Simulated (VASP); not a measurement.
OSZICAR of a VASP run on TiS2 (1T layered):

**OSZICAR**
```
...
DAV:   7    -0.199438259886E+02   -0.12536E-04   -0.25857E-05  1616   0.304E-02    0.150E-02
DAV:   8    -0.199438259023E+02    0.86315E-07   -0.94024E-06  1600   0.225E-02
  10 F= -.19943826E+02 E0= -.19943763E+02  d E =-.401289E-02
       N       E                     dE             d eps       ncg     rms          rms(c)
DAV:   1    -0.199834754497E+02   -0.39649E-01   -0.35956E+00  1200   0.155E+01    0.223E+00
DAV:   2    -0.199970972749E+02   -0.13622E-01   -0.11681E+00  1336   0.913E+00    0.176E+00
DAV:   3    -0.199456972419E+02    0.51400E-01   -0.35544E-01  1432   0.455E+00    0.459E-01
DAV:   4    -0.199432011909E+02    0.24961E-02   -0.14562E-02  1200   0.940E-01    0.332E-01
DAV:   5    -0.199433960849E+02   -0.19489E-03   -0.28047E-03  1720   0.310E-01    0.152E-01
DAV:   6    -0.199434322147E+02   -0.36130E-04   -0.11529E-03  1592   0.222E-01    0.566E-02
DAV:   7    -0.199435009653E+02   -0.68751E-04   -0.26097E-04  1736   0.106E-01    0.424E-02
DAV:   8    -0.199434969011E+02    0.40642E-05   -0.71899E-05  1504   0.754E-02    0.163E-02
DAV:   9    -0.199434972292E+02   -0.32807E-06   -0.43823E-06  1200   0.155E-02
  11 F= -.19943497E+02 E0= -.19943556E+02  d E =-.368421E-02
       N       E                     dE             d eps       ncg     rms          rms(c)
DAV:   1    -0.199562804111E+02   -0.12784E-01   -0.10413E+00  1232   0.825E+00    0.106E+00
DAV:   2    -0.199570045871E+02   -0.72418E-03   -0.26585E-01  1312   0.436E+00    0.924E-01
DAV:   3    -0.199456825108E+02    0.11322E-01   -0.10710E-01  1456   0.242E+00    0.271E-01
DAV:   4    -0.199444476180E+02    0.12349E-02   -0.93374E-03  1392   0.815E-01    0.161E-01
DAV:   5    -0.199445476702E+02   -0.10005E-03   -0.66539E-04  1472   0.178E-01    0.664E-02
DAV:   6    -0.199445952071E+02   -0.47537E-04   -0.16759E-04  1776   0.600E-02    0.434E-02
DAV:   7    -0.199446178934E+02   -0.22686E-04   -0.28346E-05  1264   0.492E-02    0.926E-03
DAV:   8    -0.199446195998E+02   -0.17064E-05   -0.13751E-05  1672   0.191E-02    0.738E-03
DAV:   9    -0.199446196538E+02   -0.53980E-07   -0.39394E-07   680   0.498E-03
  12 F= -.19944620E+02 E0= -.19944614E+02  d E =-.480664E-02
       N       E                     dE             d eps       ncg     rms          rms(c)
DAV:   1    -0.199493088826E+02   -0.46893E-02   -0.16353E-01  1208   0.428E+00    0.585E-01
DAV:   2    -0.199501588338E+02   -0.84995E-03   -0.98171E-02  1408   0.267E+00    0.530E-01
DAV:   3    -0.199452833686E+02    0.48755E-02   -0.35354E-02  1472   0.136E+00    0.128E-01
DAV:   4    -0.199450126291E+02    0.27074E-03   -0.21401E-03  1400   0.380E-01    0.673E-02
DAV:   5    -0.199450399639E+02   -0.27335E-04   -0.14048E-04  1440   0.855E-02    0.329E-02
DAV:   6    -0.199450501781E+02   -0.10214E-04   -0.67762E-05  1648   0.444E-02    0.184E-02
DAV:   7    -0.199450534951E+02   -0.33170E-05   -0.12412E-05  1344   0.237E-02    0.894E-03
DAV:   8    -0.199450534685E+02    0.26602E-07   -0.46347E-06  1280   0.116E-02
  13 F= -.19945053E+02 E0= -.19945043E+02  d E =-.433815E-03
       N       E                     dE             d eps       ncg     rms          rms(c)
DAV:   1    -0.199843252389E+02   -0.39272E-01   -0.14623E+00  1200   0.128E+01    0.179E+00
DAV:   2    -0.199950013128E+02   -0.10676E-01   -0.96012E-01  1424   0.834E+00    0.157E+00
DAV:   3    -0.199477393116E+02    0.47262E-01   -0.30431E-01  1488   0.403E+00    0.361E-01
DAV:   4    -0.199456262896E+02    0.21130E-02   -0.16577E-02  1368   0.900E-01    0.185E-01
DAV:   5    -0.199458637655E+02   -0.23748E-03   -0.23306E-03  1544   0.304E-01    0.122E-01
DAV:   6    -0.199458999788E+02   -0.36213E-04   -0.96360E-04  1688   0.219E-01    0.447E-02
DAV:   7    -0.199459602296E+02   -0.60251E-04   -0.23840E-04  1648   0.999E-02    0.358E-02
DAV:   8    -0.199459523078E+02    0.79218E-05   -0.11374E-04  1528   0.798E-02    0.687E-03
DAV:   9    -0.199459525257E+02   -0.21791E-06   -0.44365E-06  1208   0.194E-02
  14 F= -.19945953E+02 E0= -.19945929E+02  d E =-.133287E-02
       N       E                     dE             d eps       ncg     rms          rms(c)
DAV:   1    -0.200980741945E+02   -0.15212E+00   -0.57676E+00  1184   0.253E+01    0.362E+00
DAV:   2    -0.201280578730E+02   -0.29984E-01   -0.38759E+00  1416   0.168E+01    0.295E+00
DAV:   3    -0.199529977327E+02    0.17506E+00   -0.10383E+00  1472   0.760E+00    0.709E-01
DAV:   4    -0.199455551579E+02    0.74426E-02   -0.66206E-02  1336   0.156E+00    0.376E-01
DAV:   5    -0.199464268900E+02   -0.87173E-03   -0.21560E-02  1680   0.958E-01    0.323E-01
DAV:   6    -0.199460056565E+02    0.42123E-03   -0.66405E-03  1560   0.615E-01    0.854E-02
DAV:   7    -0.199463079452E+02   -0.30229E-03   -0.12932E-03  1760   0.233E-01    0.860E-02
DAV:   8    -0.199462724706E+02    0.35475E-04   -0.37814E-04  1456   0.157E-01    0.158E-02
DAV:   9    -0.199462730996E+02   -0.62904E-06   -0.13817E-05  1280   0.280E-02    0.919E-03
DAV:  10    -0.199462728029E+02    0.29676E-06   -0.71676E-06  1240   0.177E-02
  15 F= -.19946273E+02 E0= -.19946243E+02  d E =-.165315E-02
       N       E                     dE             d eps       ncg     rms          rms(c)
DAV:   1    -0.199576346995E+02   -0.11362E-01   -0.74201E-01  1120   0.839E+00    0.895E-01
DAV:   2    -0.199586443780E+02   -0.10097E-02   -0.21921E-01  1440   0.370E+00    0.869E-01
DAV:   3    -0.199480311270E+02    0.10613E-01   -0.76439E-02  1464   0.213E+00    0.243E-01
DAV:   4    -0.199467432396E+02    0.12879E-02   -0.52144E-03  1224   0.513E-01    0.136E-01
DAV:   5    -0.199467384101E+02    0.48295E-05   -0.39988E-04  1592   0.147E-01    0.503E-02
DAV:   6    -0.199467273704E+02    0.11040E-04   -0.10911E-04  1448   0.871E-02    0.223E-02
DAV:   7    -0.199467307860E+02   -0.34156E-05   -0.39141E-05  1288   0.448E-02    0.986E-03
DAV:   8    -0.199467296167E+02    0.11693E-05   -0.10177E-05  1272   0.252E-02    0.692E-03
DAV:   9    -0.199467297835E+02   -0.16680E-06   -0.84097E-07   608   0.783E-03
  16 F= -.19946730E+02 E0= -.19946597E+02  d E =-.456981E-03
       N       E                     dE             d eps       ncg     rms          rms(c)
DAV:   1    -0.199468136639E+02   -0.84047E-04   -0.53405E-03  1136   0.711E-01    0.732E-02
DAV:   2    -0.199468195091E+02   -0.58452E-05   -0.14935E-03  1440   0.303E-01    0.766E-02
DAV:   3    -0.199467449786E+02    0.74531E-04   -0.57827E-04  1496   0.183E-01    0.218E-02
DAV:   4    -0.199467345775E+02    0.10401E-04   -0.47859E-05  1312   0.504E-02    0.119E-02
DAV:   5    -0.199467346687E+02   -0.91177E-07   -0.28826E-06  1304   0.132E-02
  17 F= -.19946735E+02 E0= -.19946610E+02  d E =-.461866E-03
       N       E                     dE             d eps       ncg     rms          rms(c)
DAV:   1    -0.199498744449E+02   -0.31399E-02   -0.90841E-02  1128   0.367E+00    0.407E-01
DAV:   2    -0.199504546133E+02   -0.58017E-03   -0.60539E-02  1488   0.199E+00    0.449E-01
DAV:   3    -0.199471252398E+02    0.33294E-02   -0.22974E-02  1472   0.109E+00    0.116E-01
DAV:   4    -0.199468857250E+02    0.23951E-03   -0.14393E-03  1448   0.299E-01    0.438E-02
DAV:   5    -0.199468860067E+02   -0.28171E-06   -0.93257E-05  1304   0.706E-02    0.323E-02
DAV:   6    -0.199468886739E+02   -0.26672E-05   -0.19703E-05  1528   0.321E-02    0.131E-02
DAV:   7    -0.199468890939E+02   -0.41996E-06   -0.12581E-05  1688   0.228E-02    0.775E-03
DAV:   8    -0.199468888864E+02    0.20750E-06   -0.11807E-06   800   0.107E-02
  18 F= -.19946889E+02 E0= -.19946696E+02  d E =-.154218E-03
       N       E                     dE             d eps       ncg     rms          rms(c)
DAV:   1    -0.199469540684E+02   -0.64975E-04   -0.18633E-03  1144   0.527E-01    0.577E-02
DAV:   2    -0.199469653184E+02   -0.11250E-04   -0.11858E-03  1480   0.279E-01    0.647E-02
DAV:   3    -0.199468987695E+02    0.66549E-04   -0.47830E-04  1472   0.157E-01    0.175E-02
DAV:   4    -0.199468932045E+02    0.55650E-05   -0.33343E-05  1560   0.475E-02    0.636E-03
DAV:   5    -0.199468937703E+02   -0.56583E-06   -0.15944E-06  1048   0.101E-02
  19 F= -.19946894E+02 E0= -.19946710E+02  d E =-.159102E-03
       N       E                     dE             d eps       ncg     rms          rms(c)
DAV:   1    -0.199473143896E+02   -0.42119E-03   -0.15097E-02  1136   0.164E+00    0.179E-01
DAV:   2    -0.199470673329E+02    0.24706E-03   -0.24007E-03  1128   0.571E-01    0.762E-02
DAV:   3    -0.199469824913E+02    0.84842E-04   -0.15055E-03  1552   0.244E-01    0.748E-02
DAV:   4    -0.199469121100E+02    0.70381E-04   -0.46352E-04  1424   0.199E-01    0.206E-02
DAV:   5    -0.199469185026E+02   -0.63927E-05   -0.28146E-05  1384   0.383E-02    0.145E-02
DAV:   6    -0.199469223246E+02   -0.38220E-05   -0.83312E-06  1584   0.162E-02    0.834E-03
DAV:   7    -0.199469236954E+02   -0.13707E-05   -0.12319E-06   640   0.924E-03    0.177E-03
DAV:   8    -0.199469236111E+02    0.84312E-07   -0.62332E-07   592   0.566E-03
  20 F= -.19946924E+02 E0= -.19946709E+02  d E =-.298407E-04
       N       E                     dE             d eps       ncg     rms          rms(c)
DAV:   1    -0.199469340717E+02   -0.10376E-04   -0.33993E-04  1152   0.244E-01    0.276E-02
DAV:   2    -0.199469288717E+02    0.52000E-05   -0.56348E-05  1144   0.869E-02    0.118E-02
DAV:   3    -0.199469270664E+02    0.18053E-05   -0.35989E-05  1496   0.380E-02    0.117E-02
DAV:   4    -0.199469252319E+02    0.18345E-05   -0.10729E-05  1304   0.305E-02    0.296E-03
DAV:   5    -0.199469250132E+02    0.21877E-06   -0.54540E-07   616   0.613E-03
  21 F= -.19946925E+02 E0= -.19946715E+02  d E =-.312428E-04
```

**Question.** Which electronic solver shows in the log?

**Answer.** It is blocked Davidson (ALGO = Normal, or the opening steps of other solvers). The INCAR had ALGO = Normal.

**Question.** Can the final energy be trusted as converged?

**Answer.** The run converged. It stopped with EDIFF = 1E-6, NELM = 100, NSW = 40 and EDIFFG = -0.01 after 21 ionic steps (PBE GGA, plane waves, VASP's PBE PAW potentials (set 64)). Energy and stress use the plane-wave basis of the starting cell.

The compound is TiS2 in the 1T layered structure. This run relaxes it. Symmetry was kept, so distortions that lower it aren't found.
